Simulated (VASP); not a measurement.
Level of theory: PBEsol GGA, VASP's PBE PAW potentials (set 64) (plane waves; VASP 6.6.1).

VASP input:

### KPOINTS
```
Automatic mesh
0
Gamma
5 5 7
0 0 0
```

POSCAR:
```
PbO2
1
    4.9936779022     0.0000000000     0.0000000000
    0.0000000000     4.9936779022     0.0000000000
    0.0000000000     0.0000000000     3.4168354417
Pb O
2 4
Direct
  0.0000000000   0.0000000000   0.0000000000
  0.5000000000   0.5000000000   0.5000000000
  0.3075694827   0.3075694827   0.0000000000
  0.8075694827   0.1924305173   0.5000000000
  0.1924305173   0.8075694827   0.5000000000
  0.6924305173   0.6924305173   0.0000000000
```

**INCAR**
```
ALGO = Normal
EDIFF = 1E-8
ENCUT = 520
GGA = PS
ISMEAR = 0
LASPH = .TRUE.
LCHARG = .FALSE.
LEPSILON = .TRUE.
LMAXMIX = 4
LREAL = .FALSE.
LWAVE = .FALSE.
NELM = 100
PREC = Accurate
SIGMA = 0.01
SYSTEM = PbO2
```

POTCAR, in this order: Pb_d O (PBE.64 set). Program: vasp_std.

Output of the run:

File OUTCAR:
```
 ion  position               nearest neighbor table
   1  0.000  0.000  0.000-   3 2.17   6 2.17   5 2.18   4 2.18   4 2.18   5 2.18   2 3.92   2 3.92
                             2 3.92   2 3.92   2 3.92   2 3.92   2 3.92   2 3.92
   2  0.500  0.500  0.500-   4 2.17   5 2.17   3 2.18   6 2.18   3 2.18   6 2.18   1 3.92   1 3.92
                             1 3.92   1 3.92   1 3.92   1 3.92   1 3.92   1 3.92
   3  0.308  0.308  0.000-   1 2.17   2 2.18   2 2.18
   4  0.808  0.192  0.500-   2 2.17   1 2.18   1 2.18
   5  0.192  0.808  0.500-   2 2.17   1 2.18   1 2.18
   6  0.692  0.692  0.000-   1 2.17   2 2.18   2 2.18
  LATTYP: Found a simple tetragonal cell.
 ALAT       =     4.9936779022
 C/A-ratio  =     0.6842322450
 Subroutine PRICEL returns:
 Original cell was already a primitive cell.
 Subroutine GETGRP returns: Found 16 space group operations
The static configuration has the point symmetry D_2h.
 The point group associated with its full space group is D_4h.
The dynamic configuration has the point symmetry D_2h.
 Subroutine INISYM returns: Found 16 space group operations
 Subroutine IBZKPT returns following result:
 Found     24 irreducible k-points:

 Following reciprocal coordinates:
            Coordinates               Weight
  0.000000  0.000000  0.000000      1.000000
  0.200000  0.000000  0.000000      4.000000
  0.400000  0.000000  0.000000      4.000000
  0.200000  0.200000  0.000000      4.000000
  0.400000  0.200000  0.000000      8.000000
  0.400000  0.400000  0.000000      4.000000
  0.000000  0.000000  0.142857      2.000000
  0.200000  0.000000  0.142857      8.000000
  0.400000  0.000000  0.142857      8.000000
  0.200000  0.200000  0.142857      8.000000
  0.400000  0.200000  0.142857     16.000000
  0.400000  0.400000  0.142857      8.000000
  0.000000  0.000000  0.285714      2.000000
  0.200000  0.000000  0.285714      8.000000
  0.400000  0.000000  0.285714      8.000000
  0.200000  0.200000  0.285714      8.000000
...
```

File OSZICAR:
```
...
RMM:   1    -0.129257373712E+01   -0.12926E+01   -0.73750E+00  2591   0.698E+00
RMM:   2    -0.329639336395E+01   -0.20038E+01   -0.83861E-02  2539   0.192E+00
RMM:   3    -0.329874780493E+01   -0.23544E-02   -0.84173E-03  2521   0.776E-01
RMM:   4    -0.329955196367E+01   -0.80416E-03   -0.23650E-03  2529   0.275E-01
RMM:   5    -0.329965583094E+01   -0.10387E-03   -0.80451E-04  2565   0.132E-01
RMM:   6    -0.329966680652E+01   -0.10976E-04   -0.36726E-04  2625   0.712E-02
RMM:   7    -0.329966408028E+01    0.27262E-05   -0.74990E-05  2640   0.307E-02
RMM:   8    -0.329966414073E+01   -0.60454E-07   -0.11613E-05  2598   0.113E-02
RMM:   9    -0.329966408256E+01    0.58170E-07   -0.16249E-06  2536   0.440E-03
RMM:  10    -0.329966407894E+01    0.36186E-08   -0.58158E-07  2118   0.217E-03
RMM:  11    -0.329966406017E+01    0.18775E-07    0.13341E-08  1660   0.100E-03
RMM:  12    -0.329966405292E+01    0.72524E-08   -0.55728E-08  1547   0.496E-04
 Linear response to external field (no local field effect), progress :
  Direction:   2
       N       E                     dE             d eps       ncg     rms          rms(c)
RMM:   1    -0.155065150125E+01   -0.15507E+01   -0.97491E+00  2665   0.706E+00
RMM:   2    -0.233283890452E+01   -0.78219E+00   -0.90318E-02  2524   0.191E+00
RMM:   3    -0.233497651589E+01   -0.21376E-02   -0.72094E-03  2516   0.805E-01
RMM:   4    -0.233629028629E+01   -0.13138E-02   -0.24245E-03  2515   0.271E-01
RMM:   5    -0.233642092938E+01   -0.13064E-03   -0.63275E-04  2605   0.134E-01
RMM:   6    -0.233644702678E+01   -0.26097E-04   -0.27178E-04  2606   0.679E-02
RMM:   7    -0.233645151192E+01   -0.44851E-05   -0.60641E-05  2629   0.303E-02
RMM:   8    -0.233645269504E+01   -0.11831E-05   -0.15715E-05  2637   0.141E-02
RMM:   9    -0.233645284208E+01   -0.14704E-06   -0.18626E-06  2608   0.510E-03
RMM:  10    -0.233645287523E+01   -0.33150E-07   -0.35432E-07  2146   0.202E-03
RMM:  11    -0.233645287899E+01   -0.37611E-08    0.49027E-09  1700   0.925E-04
 Linear response to external field (no local field effect), progress :
  Direction:   3
       N       E                     dE             d eps       ncg     rms          rms(c)
RMM:   1    -0.147572564616E+01   -0.14757E+01   -0.86155E+00  2465   0.695E+00
RMM:   2    -0.194218974615E+01   -0.46646E+00   -0.80581E-02  2471   0.185E+00
RMM:   3    -0.194491989214E+01   -0.27301E-02   -0.97260E-03  2537   0.728E-01
RMM:   4    -0.194564947250E+01   -0.72958E-03   -0.29356E-03  2484   0.255E-01
RMM:   5    -0.194576061960E+01   -0.11115E-03   -0.77149E-04  2589   0.128E-01
RMM:   6    -0.194578727225E+01   -0.26653E-04   -0.22418E-04  2552   0.583E-02
RMM:   7    -0.194579108873E+01   -0.38165E-05   -0.42888E-05  2588   0.273E-02
RMM:   8    -0.194579164853E+01   -0.55980E-06   -0.86516E-06  2560   0.114E-02
RMM:   9    -0.194579172945E+01   -0.80921E-07   -0.13593E-06  2495   0.435E-03
RMM:  10    -0.194579173874E+01   -0.92960E-08   -0.11412E-07  1996   0.165E-03
RMM:  11    -0.194579174390E+01   -0.51623E-08   -0.62290E-08  1670   0.855E-04
 Linear response to external field, progress :
  Direction:   1
       N       E                     dE             d eps       ncg     rms          rms(c)
RMM:   1    -0.142161261427E+01   -0.14216E+01   -0.85620E+00  3921   0.702E+00
RMM:   2    -0.281461573112E+01   -0.13930E+01   -0.87085E-02  3789   0.191E+00    0.189E+00
RMM:   3    -0.280202719887E+01    0.12589E-01   -0.42592E-02  3920   0.127E+00    0.106E+00
RMM:   4    -0.281734298753E+01   -0.15316E-01   -0.20242E-02  3867   0.912E-01    0.512E-01
RMM:   5    -0.284152223440E+01   -0.24179E-01   -0.63154E-03  3806   0.611E-01    0.617E-02
RMM:   6    -0.284571899729E+01   -0.41968E-02   -0.16585E-03  3780   0.261E-01    0.377E-02
RMM:   7    -0.284582339450E+01   -0.10440E-03   -0.33131E-04  3866   0.124E-01    0.967E-03
RMM:   8    -0.284585129339E+01   -0.27899E-04   -0.92086E-05  3911   0.487E-02    0.461E-03
RMM:   9    -0.284597885116E+01   -0.12756E-03   -0.21934E-05  3908   0.208E-02    0.577E-04
RMM:  10    -0.284598205152E+01   -0.32004E-05   -0.33147E-06  3999   0.839E-03    0.268E-04
RMM:  11    -0.284597803022E+01    0.40213E-05   -0.71345E-08  4015   0.333E-03    0.847E-05
RMM:  12    -0.284597832743E+01   -0.29721E-06   -0.30586E-07  3382   0.144E-03    0.600E-05
RMM:  13    -0.284597653318E+01    0.17942E-05   -0.12493E-07  2970   0.627E-04    0.139E-05
RMM:  14    -0.284597642708E+01    0.10610E-06   -0.99973E-08  2366   0.296E-04    0.925E-06
 Linear response to external field, progress :
  Direction:   2
       N       E                     dE             d eps       ncg     rms          rms(c)
RMM:   1    -0.142161262416E+01   -0.14216E+01   -0.85620E+00  3921   0.702E+00
RMM:   2    -0.281461571379E+01   -0.13930E+01   -0.87085E-02  3789   0.191E+00    0.189E+00
RMM:   3    -0.280201739982E+01    0.12598E-01   -0.42492E-02  3920   0.127E+00    0.106E+00
RMM:   4    -0.281734639983E+01   -0.15329E-01   -0.20262E-02  3867   0.912E-01    0.512E-01
RMM:   5    -0.284152156729E+01   -0.24175E-01   -0.62899E-03  3804   0.611E-01    0.617E-02
RMM:   6    -0.284572348154E+01   -0.42019E-02   -0.16844E-03  3779   0.261E-01    0.377E-02
RMM:   7    -0.284582183429E+01   -0.98353E-04   -0.28580E-04  3866   0.124E-01    0.971E-03
RMM:   8    -0.284585519535E+01   -0.33361E-04   -0.12381E-04  3911   0.488E-02    0.458E-03
RMM:   9    -0.284597970638E+01   -0.12451E-03   -0.12358E-05  3904   0.209E-02    0.574E-04
RMM:  10    -0.284598362689E+01   -0.39205E-05   -0.27883E-06  3999   0.835E-03    0.271E-04
RMM:  11    -0.284597983757E+01    0.37893E-05   -0.95428E-07  4012   0.333E-03    0.844E-05
RMM:  12    -0.284598027054E+01   -0.43297E-06   -0.13448E-07  3355   0.143E-03    0.608E-05
RMM:  13    -0.284597854618E+01    0.17244E-05   -0.15490E-07  2964   0.627E-04    0.123E-05
RMM:  14    -0.284597831195E+01    0.23422E-06   -0.16383E-07  2362   0.298E-04    0.726E-06
 Linear response to external field, progress :
  Direction:   3
       N       E                     dE             d eps       ncg     rms          rms(c)
RMM:   1    -0.147572564616E+01   -0.14757E+01   -0.86155E+00  2465   0.695E+00
RMM:   2    -0.194218998107E+01   -0.46646E+00   -0.80583E-02  2470   0.185E+00    0.171E+00
RMM:   3    -0.193109888522E+01    0.11091E-01   -0.20011E-02  2526   0.992E-01    0.974E-01
RMM:   4    -0.197012211500E+01   -0.39023E-01   -0.19682E-02  2517   0.889E-01    0.850E-02
RMM:   5    -0.197470514801E+01   -0.45830E-02   -0.18176E-03  2513   0.351E-01    0.214E-02
RMM:   6    -0.197546493782E+01   -0.75979E-03   -0.43117E-04  2510   0.119E-01    0.703E-03
RMM:   7    -0.197541239201E+01    0.52546E-04   -0.90814E-05  2500   0.510E-02    0.241E-03
RMM:   8    -0.197555046225E+01   -0.13807E-03   -0.21621E-05  2442   0.234E-02    0.529E-04
RMM:   9    -0.197554696596E+01    0.34963E-05   -0.40924E-06  2537   0.943E-03    0.281E-04
RMM:  10    -0.197552769531E+01    0.19271E-04   -0.65941E-07  2508   0.363E-03    0.991E-05
RMM:  11    -0.197553286730E+01   -0.51720E-05   -0.14462E-07  2402   0.154E-03    0.422E-05
RMM:  12    -0.197553169869E+01    0.11686E-05   -0.24015E-08  2138   0.648E-04    0.180E-05
RMM:  13    -0.197553247622E+01   -0.77753E-06   -0.20995E-08  1530   0.304E-04    0.498E-06
```

File OUTCAR:
```
------------------------ aborting loop because EDIFF is reached ----------------------------------------

 HEAD OF MICROSCOPIC STATIC DIELECTRIC TENSOR (INDEPENDENT PARTICLE, excluding Hartree and local field effects)
 ------------------------------------------------------
          12.969633     0.000000     0.000000
           0.000000    12.969633     0.000000
           0.000000     0.000000     9.264701
 ------------------------------------------------------

 MACROSCOPIC STATIC DIELECTRIC TENSOR (including local field effects in DFT)
 ------------------------------------------------------
          12.812553     0.000000     0.000000
           0.000000    12.812553     0.000000
           0.000000     0.000000     9.119327
 ------------------------------------------------------

 PIEZOELECTRIC TENSOR (including local field effects)  for field in x, y, z        (e  Angst)
          XX          YY          ZZ          XY          YZ          ZX
  --------------------------------------------------------------------------------
  x     0.00000     0.00000     0.00000     0.00000     0.00000     0.00000
  y     0.00000     0.00000     0.00000     0.00000     0.00000     0.00000
  z     0.00000     0.00000     0.00000     0.00000     0.00000     0.00000

 PIEZOELECTRIC TENSOR (including local field effects)  for field in x, y, z        (C/m^2)
          XX          YY          ZZ          XY          YZ          ZX
  --------------------------------------------------------------------------------
  x     0.00000     0.00000     0.00000     0.00000     0.00000     0.00000
  y     0.00000     0.00000     0.00000     0.00000     0.00000     0.00000
  z     0.00000     0.00000     0.00000     0.00000     0.00000     0.00000

 BORN EFFECTIVE CHARGES (including local field effects) (in |e|, cummulative output)
 ---------------------------------------------------------------------------------
 ion    1
    1     4.38799     0.39563     0.00000
    2     0.39563     4.38799     0.00000
    3     0.00000     0.00000     4.93679
 ion    2
    1     4.38799    -0.39563     0.00000
    2    -0.39563     4.38799     0.00000
    3     0.00000     0.00000     4.93679
 ion    3
    1    -2.19400    -1.01199     0.00000
    2    -1.01199    -2.19400     0.00000
    3     0.00000     0.00000    -2.46839
 ion    4
    1    -2.19400     1.01199     0.00000
    2     1.01199    -2.19400     0.00000
    3     0.00000     0.00000    -2.46839
 ion    5
    1    -2.19400     1.01199     0.00000
    2     1.01199    -2.19400     0.00000
    3     0.00000     0.00000    -2.46839
 ion    6
    1    -2.19400    -1.01199     0.00000
    2    -1.01199    -2.19400     0.00000
    3     0.00000     0.00000    -2.46839
```
(Selected blocks of OUTCAR.)

On this coarse k-mesh the PBEsol gap is only 0.13 eV, and a denser mesh may close it. The dielectric tensor and Born charges therefore belong to this mesh and aren't converged values for PbO2.

The compound is PbO2 in the rutile structure. It was relaxed first.
